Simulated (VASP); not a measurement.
# KBa3 (Fm-3m) in VASP: relaxation of cell and atoms with r2SCAN

Aim: the relaxation of cell and atoms of KBa3 with r2SCAN.

Program: VASP 6.6.1. These are calculated values, not measurements. Logs are shortened: lines on timing, memory, paths and dates and some standing lists are left out, and cuts for length are marked.

## 1. The cell of the first run

It takes space group Fm-3m (No. 225, cubic). Conventional cell: a = 10.260 Å, b = 10.260 Å, c = 10.260 Å, α = 90.00°, β = 90.00°, γ = 90.00°. K (site symmetry m-3m) has 14 Ba at 4.44 to 5.13 Å within 5.8 Å. Within 5.8 Å of Ba (site symmetry m-3m) lie 8 Ba at 4.44 Å and 6 K at 5.13 Å. Within 5.8 Å of Ba (site symmetry -43m) lie 4 K at 4.44 Å and 10 Ba at 4.44 to 5.13 Å.

## 2. Relaxation of cell and atoms, r2SCAN

The input, POSCAR:

```
KBa3
1.0
    0.0000000000      5.1300000000      5.1300000000
    5.1300000000      0.0000000000      5.1300000000
    5.1300000000      5.1300000000      0.0000000000
K Ba
1 3
Direct
    0.0000000000      0.0000000000      0.0000000000
    0.5000000000      0.5000000000      0.5000000000
    0.2500000000      0.2500000000      0.2500000000
    0.7500000000      0.7500000000      0.7500000000
```

The input, INCAR.step1:

```
PREC = Accurate
ENCUT = 550
ISMEAR = 1
SIGMA = 0.1
LREAL = F
LASPH = T
NELM = 120
GGA = PE
ALGO = Normal
EDIFF = 1E-5
LWAVE = T
LCHARG = F
GGA_COMPAT = F
IBRION = 2
ISIF = 3
EDIFFG = -0.005
NELMIN = 4
NSW = 100
```

The input, INCAR.step2:

```
PREC = Accurate
ENCUT = 550
EDIFF = 1E-7
ISMEAR = 1
SIGMA = 0.1
LREAL = F
LASPH = T
NELM = 120
ALGO = Normal
ISIF = 3
LWAVE = F
LCHARG = F
METAGGA = R2SCAN
LMIXTAU = T
IBRION = 2
NSW = 80
EDIFFG = -0.03
ISTART = 1
GGA_COMPAT = F
NELMIN = 4
```

The input, KPOINTS:

```
regular mesh
0
Gamma
  4 4 4
```

Potentials or basis: VASP PAW PBE potentials, release 64 (K_sv, Ba_sv).

Launch:

```bash
cat potpaw_PBE.64/K_sv/POTCAR potpaw_PBE.64/Ba_sv/POTCAR > POTCAR
cp INCAR.step1 INCAR
mpirun -np 1 vasp_std > vasp.out
cp INCAR.step2 INCAR
mpirun -np 1 vasp_std > vasp.out
```

OUTCAR:

```text
PREC = Accurate
   ENCUT = 550
   EDIFF = 1E-7
   ISMEAR = 1
   LREAL = F
   LASPH = T
   NELM = 120
   ISIF = 3
   METAGGA = R2SCAN
   IBRION = 2
   NSW = 80
   EDIFFG = -0.03
   ISTART = 1
   NELMIN = 4

 ion  position               nearest neighbor table
   1  0.000  0.000  0.000-
   2  0.500  0.500  0.500-   3 4.44   4 4.44   3 4.44   3 4.44   3 4.44   4 4.44   4 4.44   4 4.44

   3  0.250  0.250  0.250-   2 4.44   2 4.44   2 4.44   2 4.44
   4  0.750  0.750  0.750-   2 4.44   2 4.44   2 4.44   2 4.44

  LATTYP: Found a face centered cubic cell.
 ALAT       =    10.2600000000

  Lattice vectors:

 A1 = (   0.0000000000,   5.1300000000,   5.1300000000)
 A2 = (   5.1300000000,   0.0000000000,   5.1300000000)
 A3 = (   5.1300000000,   5.1300000000,   0.0000000000)

Analysis of symmetry for initial positions (statically):
=====================================================================
 Subroutine PRICEL returns:
 Original cell was already a primitive cell.

 Routine SETGRP: Setting up the symmetry group for a
 face centered cubic supercell.

 Subroutine GETGRP returns: Found 48 space group operations
 (whereof 48 operations were pure point group operations)
 out of a pool of 48 trial point group operations.

The static configuration has the point symmetry O_h .

Analysis of symmetry for dynamics (positions and initial velocities):
=====================================================================
 Subroutine PRICEL returns:
 Original cell was already a primitive cell.

 Routine SETGRP: Setting up the symmetry group for a
 face centered cubic supercell.

 Subroutine GETGRP returns: Found 48 space group operations
 (whereof 48 operations were pure point group operations)
 out of a pool of 48 trial point group operations.

The dynamic configuration has the point symmetry O_h .

 Subroutine INISYM returns: Found 48 space group operations
 (whereof 48 operations are pure point group operations),
 and found     1 'primitive' translations

----------------------------------------------------------------------------------------

                                     Primitive cell

  volume of cell :     270.0114

  direct lattice vectors                    reciprocal lattice vectors
     0.000000000  5.130000000  5.130000000    -0.097465887  0.097465887  0.097465887
     5.130000000  0.000000000  5.130000000     0.097465887 -0.097465887  0.097465887
     5.130000000  5.130000000  0.000000000     0.097465887  0.097465887 -0.097465887

  length of vectors
     7.254915575  7.254915575  7.254915575     0.168815868  0.168815868  0.168815868

  position of ions in fractional coordinates (direct lattice)
     0.000000000  0.000000000  0.000000000
     0.500000000  0.500000000  0.500000000
     0.250000000  0.250000000  0.250000000
     0.750000000  0.750000000  0.750000000

  ion indices of the primitive-cell ions
   primitive index   ion index
                 1           1
                 2           2
                 3           3
                 4           4

----------------------------------------------------------------------------------------

 KPOINTS: regular mesh

Automatic generation of k-mesh.
 Grid dimensions read from file:
 generate k-points for:    4    4    4

 Generating k-lattice:

  Cartesian coordinates                     Fractional coordinates (reciprocal lattice)
    -0.024366472  0.024366472  0.024366472     0.250000000  0.000000000  0.000000000
     0.024366472 -0.024366472  0.024366472     0.000000000  0.250000000  0.000000000
     0.024366472  0.024366472 -0.024366472     0.000000000  0.000000000  0.250000000

  Length of vectors
     0.042203967  0.042203967  0.042203967

  Shift w.r.t. Gamma in fractional coordinates (k-lattice)
     0.000000000  0.000000000  0.000000000

 Subroutine IBZKPT returns following result:
 ===========================================

 Found      8 irreducible k-points:

 Following reciprocal coordinates:
            Coordinates               Weight
  0.000000  0.000000  0.000000      1.000000
  0.250000  0.000000  0.000000      8.000000
  0.500000  0.000000  0.000000      4.000000
  0.250000  0.250000  0.000000      6.000000
  0.500000  0.250000  0.000000     24.000000
 -0.250000  0.250000  0.000000     12.000000
  0.500000  0.500000  0.000000      3.000000
 -0.250000  0.500000  0.250000      6.000000
   k-points           NKPTS =      8   k-points in BZ     NKDIM =      8   number of bands    NBANDS=     23
   number of dos      NEDOS =    301   number of ions     NIONS =      4
   total plane-waves  NPLWV = 175616
   dimension x,y,z NGX =    56 NGY =   56 NGZ =   56
   dimension x,y,z NGXF=   112 NGYF=  112 NGZF=  112
   ions per type =               1   3
   NGX,Y,Z   is equivalent  to a cutoff of  12.83, 12.83, 12.83 a.u.
   NGXF,Y,Z  is equivalent  to a cutoff of  25.66, 25.66, 25.66 a.u.
 SYSTEM =  unknown system
   PREC   = accura    normal or accurate (medium, high low for compatibility)
   ISTART =      1    job   : 0-new  1-cont  2-samecut
   ICHARG =      0    charge: 1-file 2-atom 10-const
   ISPIN  =      1    spin polarized calculation?
   LNONCOLLINEAR =      F non collinear calculations
   LSORBIT =      F    spin-orbit coupling
   LASPH  =      T    aspherical Exc in radial PAW
   ENCUT  =  550.0 eV  40.42 Ry    6.36 a.u.  13.87 13.87 13.87*2*pi/ulx,y,z
   NELM   =    120;   NELMIN=  4; NELMDL=  0     # of ELM steps
   EDIFF  = 0.1E-06   stopping-criterion for ELM
   LREAL  =      F    real-space projection
   EDIFFG = -.3E-01   stopping-criterion for IOM
   NSW    =     80    number of steps for IOM
   IBRION =      2    ionic relax: 0-MD 1-quasi-New 2-CG
   NFREE  =      1    steps in history (QN), initial steepest desc. (CG)
   ISIF   =      3    stress and relaxation
   ISYM   =      2    0-nonsym 1-usesym 2-fastsym
   POTIM  = 0.5000    time-step for ionic-motion
   TEBEG  =    0.0;   TEEND  =   0.0 temperature during run
   PSTRESS=    0.0 pullay stress
   NELECT =      39.0000    total number of electrons
   NUPDOWN=      -1.0000    fix difference up-down
   EMIN   =  10.00;   EMAX   =-10.00  energy-range for DOS
   EFERMI =   0.00;   METHOD = LEGACY
   ISMEAR =     1;   SIGMA  =   0.10  broadening in eV -4-tet -1-fermi 0-gaus
   EFERMI_NEDOS =   21; number of points for ismear=-14 and -15
   IALGO  =     38    algorithm
   IMIX   =      4    mixing-type and parameters
     AMIX     =   0.40;   BMIX     =  1.00
     AMIX_MAG =   1.60;   BMIX_MAG =  1.00
  volume/ion in A,a.u.               =      67.50       455.53
  Fermi-wavevector in a.u.,A,eV,Ry     =   0.858952  1.623184 10.038364  0.737799
  Thomas-Fermi vector in A             =   1.976234
   LORBIT       =      0    0 simple, 1 ext, 2 COOP (PROOUT), +10 PAW based schemes
   METAGGA = R2SCAN    functional components
   LHFCALC =     F    Hartree Fock is set to
   AEXX    =    0.0000 exact exchange contribution
   IVDW    =     0    specifies the selected vdW correction
   LEPSILON=     F    determine dielectric tensor
   LRPA    =     F    only Hartree local field effects (RPA)
 conjugate gradient relaxation of ions
 non-spin polarized calculation
 Methfessel and Paxton  Order N= 1 SIGMA  =   0.10
  energy-cutoff  :      550.00
  volume of cell :      270.01
 maximum number of plane-waves:      7954
   NGX = 27   NGY = 27   NGZ = 27

--------------------------------------- Ionic step        1  -------------------------------------------

 number of electron      38.9999999 magnetization

 Free energy of the ion-electron system (eV)
  ---------------------------------------------------
  ext. energy  EPLUGINS =         0.00000000
  ---------------------------------------------------
  free energy    TOTEN  =       -84.81817222 eV

  energy without entropy =      -84.81323562  energy(sigma->0) =      -84.81652668

------------------------ aborting loop because EDIFF is reached ----------------------------------------

  FORCE on cell =-STRESS in cart. coord.  units (eV):
  Direction    XX          YY          ZZ          XY          YZ          ZX
  --------------------------------------------------------------------------------------
  -------------------------------------------------------------------------------------
  Total        0.4251678      0.4251678      0.4251678     -0.0000000      0.0000000      0.0000000
  in kB        2.5228350      2.5228350      2.5228350     -0.0000000      0.0000000      0.0000000
  external PRESSURE =       2.5228350 kB  Pullay stress =       0.0000000 kB

 VOLUME and BASIS-vectors are now :
 -----------------------------------------------------------------------------
  energy-cutoff  :      550.00
  volume of cell :      270.01
      direct lattice vectors                 reciprocal lattice vectors
     0.000000000  5.130000000  5.130000000    -0.097465887  0.097465887  0.097465887
     5.130000000  0.000000000  5.130000000     0.097465887 -0.097465887  0.097465887
     5.130000000  5.130000000  0.000000000     0.097465887  0.097465887 -0.097465887
[... 39 lines left out ...]
 POSITION                                       TOTAL-FORCE (eV/Angst)
 -----------------------------------------------------------------------------------
      5.15631      0.00000      5.15631         0.000000      0.000000      0.000000
      5.15631      5.15631      5.15631         0.000000      0.000000      0.000000
      2.57815      2.57815      2.57815        -0.000000     -0.000000     -0.000000
      7.73446      7.73446      7.73446        -0.000000      0.000000      0.000000
 -----------------------------------------------------------------------------------
    total drift:                               -0.000000      0.000000      0.000000

  FREE ENERGIE OF THE ION-ELECTRON SYSTEM (eV)
  ---------------------------------------------------
  free  energy   TOTEN  =       -84.8232756032 eV

  energy  without entropy=      -84.8166994555  energy(sigma->0) =      -84.82108355

--------------------------------------- Ionic step        3  -------------------------------------------

 number of electron      39.0000000 magnetization

 Free energy of the ion-electron system (eV)
  ---------------------------------------------------
  ext. energy  EPLUGINS =         0.00000000
  ---------------------------------------------------
  free energy    TOTEN  =       -84.82560405 eV

  energy without entropy =      -84.81691188  energy(sigma->0) =      -84.82270666

 E-fermi :   1.0118     XC(G=0):  -7.1588

 val. band max:        1.0019257703   @ k =   0.2500   0.0000   0.0000
 cond. band min:       1.0183874269   @ k =   0.2500   0.2500   0.0000
 fundamental gap:      0.0164616566
 Fermi energy:         1.0118013546

 k-point     1 :       0.0000    0.0000    0.0000
  band No.  band energies     occupation
      1     -31.7305      2.00000
      2     -29.3327      2.00000
      3     -29.3231      2.00000
      4     -29.2465      2.00000
      5     -14.4593      2.00000
      6     -14.4593      2.00000
[... 15 lines left out ...]
     22       1.3884     -0.00000
     23       1.7938     -0.00000
[... 202 lines left out ...]
 POSITION                                       TOTAL-FORCE (eV/Angst)
 -----------------------------------------------------------------------------------
      0.00000      0.00000      0.00000        -0.000000      0.000000     -0.000000
      5.19430      5.19430      5.19430        -0.000000      0.000000     -0.000000
      2.59715      2.59715      2.59715         0.000000     -0.000000      0.000000
      7.79144      7.79144      7.79144        -0.000000      0.000000      0.000000
 -----------------------------------------------------------------------------------
    total drift:                               -0.000000      0.000000      0.000000

  FREE ENERGIE OF THE ION-ELECTRON SYSTEM (eV)
  ---------------------------------------------------
  free  energy   TOTEN  =       -84.8256040520 eV

  energy  without entropy=      -84.8169118774  energy(sigma->0) =      -84.82270666

 reached required accuracy - stopping structural energy minimisation
```

Run time: 10 min. Hardware: 1 thread of AMD EPYC 9R45 (Zen 5), shared host; peak memory 0.5 GiB.

Results:

```yaml
Free_energy: -84.8256 eV
Relaxed_volume: 70.07 Å³/atom
Relaxed_cell: a = 7.346 Å, b = 7.346 Å, c = 7.346 Å, α = 60.00°, β = 60.00°, γ = 60.00°
Space_group_after_relaxing_to_0.1_Å: Fm-3m (No. 225)
Energy_gained_by_relaxing: 1.9 meV/atom
Ionic_steps: 3
Pressure_after_relaxing: 0.0 GPa
Band_gap_on_the_k_mesh: zero (an odd number of electrons rules out a gap without spin polarisation)
```

The path:
```tsv
step	energy change (eV)	largest force (eV/Å)	pressure (GPa)	volume (Å³)
1	0.0000	0.0000	0.25	270.01
2	-0.0051	0.0000	0.14	274.19
3	-0.0074	0.0000	-0.02	280.29
```

Final structure:
```xyz
4
Lattice="0.0000 5.1943 5.1943 5.1943 0.0000 5.1943 5.1943 5.1943 0.0000" Properties=species:S:1:pos:R:3 pbc="T T T"
K     0.0000    0.0000    0.0000
Ba    5.1943    5.1943    5.1943
Ba    2.5971    2.5971    2.5971
Ba    7.7914    7.7914    7.7914
```

Caveat: the PAW data sets were made with another functional, which shifts forces and pressure a little; spin-orbit coupling is left out, which moves the levels of the heavy elements.
